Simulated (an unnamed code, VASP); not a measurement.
## Te2W (2H-WTe2 4 layers, 2H (AA')): VASP beside the unnamed code

One calculation is typed for both programs; each brings its own data sets. How far apart do they land? Of the first pair: The structure shown is the start of the unnamed-code relaxation below; VASP solves that cell, so the two are compared at the walk's first step.

Program: the unnamed code. Level of theory: plane waves, with VASP 6.6.1 beside it; PBE with D3(BJ). Results are calculated unless marked as measured.

## Step 1: The structure

The cell holds 12 atoms: 8 Te and 4 W. Its edges and angles: a = 3.550 Å, b = 3.550 Å, c = 82.635 Å, α = 90.0°, β = 90.0°, γ = 120.0°. Vacuum lies along c.

## Step 2: unnamed code: relaxation, PBE with D3(BJ)

The unnamed code runs on its PAW soft_1 files.

The two programs are compared at the cell with which this relaxation starts, whose forces are those of its first step.

Contents of input.yaml:

```yaml
crystal:
  lattice:
    - [3.55, 0.0, 0.0]
    - [-1.775, 3.0743901834, 0.0]
    - [0.0, 0.0, 82.6345273718]
  atoms:
    - { symbol: Te, position: [0.3333333333, 0.6666666667, 0.3436820044] }
    - { symbol: W, position: [0.0, 0.0, 0.367785923] }
    - { symbol: Te, position: [0.3333333333, 0.6666666667, 0.3918898416] }
    - { symbol: Te, position: [0.0, 0.0, 0.4318247224] }
    - { symbol: W, position: [0.3333333333, 0.6666666667, 0.455928641] }
    - { symbol: Te, position: [0.0, 0.0, 0.4800325596] }
    - { symbol: Te, position: [0.3333333333, 0.6666666667, 0.5199674404] }
    - { symbol: W, position: [0.0, 0.0, 0.544071359] }
    - { symbol: Te, position: [0.3333333333, 0.6666666667, 0.5681752776] }
    - { symbol: Te, position: [0.0, 0.0, 0.6081101584] }
    - { symbol: W, position: [0.3333333333, 0.6666666667, 0.632214077] }
    - { symbol: Te, position: [0.0, 0.0, 0.6563179956] }
  periodic: [true, true, false]
kpoints:
  mp_grid: { grid: [12, 12, 1] }
hamiltonian:
  xc: pbe
  dispersion: d3bj
  pseudopotentials: { kind: paw, paw: { folder: soft_1 } }
scf:
  occupations: { method: fermi_dirac, width: 0.05 }
  convergence: { dr2_threshold: 1.0e-09 }
relax:
  f_tol: 0.004
  max_steps: 90
  cell: {}
output:
  write_potential: true
  write_density: true
  volumetric_format: npy
```

On the command line:

```
dft run input.yaml --threads 4 --pin off --max-ram 12288MiB --backend cpu --events-out ev --progress --plain --runs-dir out
```

Numbers of over 12 decimals in the logs are rounded to 6 here.

The program printed:

```text
Warning: relax.cell: scf.convergence.dr2_threshold = 1e-9 eV is looser than the 9.34496941516e-11 eV advised for a relaxation that steers and ends on the stress (1e-10 eV for each atom of the cell: 12, times the square of relax.cell.stress_2d_tol = 0.05 N/m over 35.8 Å (the atoms' height at the walk's start and 5 Å past either face), 1.395e-2 GPa, over a crystal's default 0.05). What an SCF threshold leaves in a stress goes as its square root, and in the free energy as the threshold itself, and one threshold admits the most on a small cell: [figures from the program's tests cut] Set scf.convergence.dr2_threshold to 9.34496941516e-11 eV or tighter. [rest of the remark cut]
Engine: dft, x86_64-unknown-linux-gnu
Pseudopotentials: kind: paw
Pseudopotential: Te, paw, valence charge 16, recommended cutoff 420 eV (normal), soft_1/Te.paw
Pseudopotential: W, paw, valence charge 14, recommended cutoff 420 eV (normal), soft_1/W.paw
Functional definition: PBE
  parameter kappa = 0.804
  parameter beta = 0.066725
  exchange = pbe_x(kappa = kappa, mu = beta*pi^2/3)
  correlation = pbe_c(beta = beta)
Crystal: 12 atoms, lattice volume = 901.880 Å³
Basis set: ecut = 420 eV, 17443 PW (Γ), exchange–correlation on 48×48×1152 points (8 copies of the dense FFT grid, shifted against one another)
Bands: 111, of which v1, the nominal top of the filled ones, is band 92 counted from 1 (91 counted from 0)
Symmetry: 12 space group operations
Space group: P-3m1 (ITA 164), of the structure as read, at distance tolerance 9.7e-5 Å
k-points: 19 of 144
Non-local potential: Te, projectors of the file, l = 0: 2, l = 1: 2, l = 2: 2, l = 3: 1
Non-local potential: W, projectors of the file, l = 0: 3, l = 1: 2, l = 2: 2, l = 3: 1
PAW form: soft (Blöchl's): semilocal exchange-correlation on the pseudo side does not see the compensation charge
PAW one-centre angular grid: Te, 590 points (default); XC on 64 Gauss nodes
PAW one-centre angular grid: W, 590 points (default); XC on 64 Gauss nodes
Initial density: superposition of atomic densities (neutral atoms: chi_scale 0, normalization atom)
Initial wavefunctions: pseudopotential atomic-orbital guess
Functional: x = pbe(κ = 0.804, μ = 0.219515), c = pbe(β = 0.066725)
SCF iter   1: F=—  HF=-97390.301154 eV  |F-HF|=—  |Δ(HF+E_count)|=         —  Δρ=1.54e-2  dr2=7.60e0  ethr=3.10e-3  ⟨swp⟩=12.9  Hψ=12361  notcnv=0  defer=11
preconditioner: auto → Resta (q_TF=auto, 2.093 Å⁻¹)  ε∞=3.2  [insulator: Δε(μ)=0.723 eV  Ē_g=7.006 eV  σ=0.050 eV  W_gap=1.00  n_scr=120 (ndim 8)  ℏωp=10.5 eV  f_vac=0.639  D(μ)=0.00/eV (n_scr^D=0)  ε∞_Penn≈3.2  vacuum switching on, ρ_ref=3.6e-3 e/Å³]
SCF iter   2: F=—  HF=-97389.423380 eV  |F-HF|=—  |Δ(HF+E_count)|=   8.78e-1  Δρ=1.32e-2  dr2=3.30e0  ethr=3.10e-3  ⟨swp⟩=3.9  Hψ=3751  notcnv=0  defer=141
SCF iter   3: F=—  HF=-97389.123812 eV  |F-HF|=—  |Δ(HF+E_count)|=   3.00e-1  Δρ=6.14e-3  dr2=1.39e0  ethr=1.79e-3  ⟨swp⟩=3.8  Hψ=3436  notcnv=0  defer=141
SCF iter   4: F=—  HF=-97388.978498 eV  |F-HF|=—  |Δ(HF+E_count)|=   1.45e-1  Δρ=2.35e-3  dr2=1.13e-1  ethr=7.56e-4  ⟨swp⟩=2.5  Hψ=3232  notcnv=0  defer=126
SCF iter   5: F=—  HF=-97388.980085 eV  |F-HF|=—  |Δ(HF+E_count)|=   1.59e-3  Δρ=1.06e-3  dr2=1.82e-1  ethr=6.12e-5  ⟨swp⟩=3.6  Hψ=3571  notcnv=0  defer=126
SCF iter   6: F=—  HF=-97388.969957 eV  |F-HF|=—  |Δ(HF+E_count)|=   1.01e-2  Δρ=3.10e-4  dr2=3.62e-3  ethr=6.12e-5  ⟨swp⟩=3.1  Hψ=2836  notcnv=0  defer=126
SCF iter   7: F=—  HF=-97388.970537 eV  |F-HF|=—  |Δ(HF+E_count)|=   5.80e-4  Δρ=3.80e-4  dr2=1.16e-2  ethr=1.97e-6  ⟨swp⟩=3.6  Hψ=4358  notcnv=0  defer=129
SCF iter   8: F=—  HF=-97388.969814 eV  |F-HF|=—  |Δ(HF+E_count)|=   7.23e-4  Δρ=7.98e-5  dr2=3.25e-4  ethr=1.97e-6  ⟨swp⟩=3.0  Hψ=2942  notcnv=0  defer=127
SCF iter   9: F=—  HF=-97388.969813 eV  |F-HF|=—  |Δ(HF+E_count)|=   1.55e-6  Δρ=6.65e-5  dr2=3.83e-4  ethr=1.77e-7  ⟨swp⟩=3.7  Hψ=3338  notcnv=0  defer=127
SCF iter  10: F=—  HF=-97388.969797 eV  |F-HF|=—  |Δ(HF+E_count)|=   1.60e-5  Δρ=1.64e-5  dr2=6.92e-6  ethr=1.77e-7  ⟨swp⟩=2.9  Hψ=2848  notcnv=0  defer=127
SCF iter  11: F=—  HF=-97388.970173 eV  |F-HF|=—  |Δ(HF+E_count)|=   3.76e-4  Δρ=9.37e-6  dr2=3.48e-6  ethr=3.76e-9  ⟨swp⟩=4.0  Hψ=3686  notcnv=0  defer=126
SCF iter  12: F=—  HF=-97388.970173 eV  |F-HF|=—  |Δ(HF+E_count)|=   3.44e-8  Δρ=5.37e-6  dr2=1.17e-6  ethr=1.89e-9  ⟨swp⟩=2.9  Hψ=3259  notcnv=0  defer=126
[...]
dispersion: the relaxed geometry stands within reach of a switch of an atom's C6, across which e_disp changes (each atom's share, over what another start of this relaxation can change, counted as every distance, over a cell that relax.cell.fix or crystal.periodic holds in part: site 1 (W), some 0.14 eV, crossed with farther neighbours; site 4 (W), some 0.16 eV, crossed with farther neighbours; site 7 (W), some 0.16 eV, crossed with farther neighbours; site 10 (W), some 0.14 eV, crossed with farther neighbours; some 0.61 eV in sum): a start on the other side of the switch can end at another minimum, lower or higher, and the walk did not compare the two: [rest of the remark cut]
SCF converged after 7 iterations
Free energy (F): -97390.731336 eV
Harris-Foulkes:  -97390.731336 eV  (|F-HF|=1.23e-8)
Internal energy: -97390.731317 eV  (E = F + TS)
E sigma→0 (E₀):  -97390.731327 eV
Entropy (-TS):   -0.000019 eV (-0.002 meV/atom)
Fermi energy:    -4.119110 eV
--- Per-component energies (eV) ---
  E_band       = -5624.467169
  E_kinetic    = 3074.888894
  E_local      = -3362075.652671  (includes V_loc(G=0)·N_el)
  E_nonlocal   = 432.971055
  E_hartree    = 1679257.317633
  E_xc         = -2051.175552
  E_vxc        = -1742.639450  (∫ρ·V_xc dr)
  E_paw        = -71688.482331  (= ΣΔE_a)
  E_vpaw       = -3828.652768  (= ΣTr[D̂ρ^β])
  E_aug_tail   = 0.001290  (compensation charges beyond the density's cutoff)
  E_ewald      = 1655665.478115
  E_disp       = -6.077751  (pairwise vdW)
  E_smearing   = -0.000019  (= −TS)
  E_closure    = -0.000000  (closes the sum)
  Σ components = -97390.731336   (vs F -97390.731336, Δ=0.00e0)
--- Forces (eV/Å), atoms counted from 1 ---
  atom   1  Te     0.00000000    -0.00000000    -0.00027910
  atom   2  W      0.00000000     0.00000000    -0.00018766
  atom   3  Te     0.00000000    -0.00000000    -0.00016739
  atom   4  Te    -0.00000000     0.00000000    -0.00002448
  atom   5  W      0.00000000    -0.00000000     0.00015207
  atom   6  Te    -0.00000000     0.00000000     0.00069758
  atom   7  Te    -0.00000000    -0.00000000    -0.00069758
  atom   8  W      0.00000000     0.00000000    -0.00015207
  atom   9  Te     0.00000000    -0.00000000     0.00002448
  atom  10  Te     0.00000000     0.00000000     0.00016739
  atom  11  W      0.00000000    -0.00000000     0.00018766
  atom  12  Te     0.00000000     0.00000000     0.00027910
  max |Σ_I F_I| component: 5.20e-18 eV/Å
--- 2D stress c σ (N/m, compression-positive) ---
        0.002778       0.000000      -0.000000
       -0.000000       0.002778      -0.000000
       -0.000000      -0.000000       0.000000
  P = ½ c Tr σ = 0.0028 N/m
--- Band table (eV; the first three rows and the last of 19) ---
  k-point 0: bands = [... 88 lower, -5.4600, -4.7550, -4.6070, -4.5383, -1.5642, -1.5642, -1.5377, -1.5377, ... 15 higher]
  k-point 1: bands = [... 88 lower, -5.4260, -4.7085, -4.6663, -4.6476, -1.8779, -1.8653, -1.8396, -1.7945, ... 15 higher]
  k-point 2: bands = [... 88 lower, -5.4739, -5.0385, -5.0218, -4.9943, -2.6653, -2.5895, -2.4614, -2.3600, ... 15 higher]
  k-point 18: bands = [... 88 lower, -4.8394, -4.7523, -4.6321, -4.5309, -3.4338, -3.4338, -3.4222, -3.4222, ... 15 higher]
  the weakly bound empty levels are not read free of the cell's end (no_gap_told)
--- Relaxed structure (9 steps of the walk, 8 accepted, 1 SCFs on fresh bases) ---
  F+E_penalty+E_count = -97390.73133642 eV   max|allowed force component| = 6.976e-4 eV/Å   (the final SCF, on the basis selected at the relaxed cell)
  cell:  # Å, volume = 877.9806 Å³
    - [3.502647, 0, 0]
    - [-1.751323, 3.033381, 0]
    - [0, 0, 82.6345273718]
  atoms:
    - { symbol: Te, position: [0.333333, 0.666667, 0.353232] }
    - { symbol: W, position: [9.25185853962011e-18, -5.0885221963063375e-17, 0.375318] }
    - { symbol: Te, position: [0.333333, 0.666667, 0.397423] }
    - { symbol: Te, position: [9.251858539619974e-18, -5.088522196306341e-17, 0.436360] }
    - { symbol: W, position: [0.333333, 0.666667, 0.458439] }
    - { symbol: Te, position: [9.251858539619998e-18, -5.088522196306341e-17, 0.480519] }
    - { symbol: Te, position: [0.333333, 0.666667, 0.519481] }
    - { symbol: W, position: [9.251858539619995e-18, -5.088522196306338e-17, 0.541561] }
    - { symbol: Te, position: [0.333333, 0.666667, 0.563640] }
    - { symbol: Te, position: [9.251858539620045e-18, -5.088522196306343e-17, 0.602577] }
    - { symbol: W, position: [0.333333, 0.666667, 0.624682] }
    - { symbol: Te, position: [9.251858539620039e-18, -5.088522196306343e-17, 0.646768] }
```

It took 4.9 min on 4 threads of Intel Xeon Platinum 8375C at 2.90GHz (Ice Lake), shared host; peak memory 3 GiB.

(Part 1 of 2 ends here.)

[Lines on the potential files, build, host, timing and source positions are cut from VASP's logs without a mark.]

[Logs are printed without paths, hosts, clocks, repeated set-up lines and the standing remarks that a program may print on its own settings, such as how far it seeks lower states.]

[Hosts, paths, dates, database ids (printed as entryN), source tags and the programs' standing remarks are cut or masked in the printed files.]

[VASP runs that did not converge can be left out without a line of their own.]
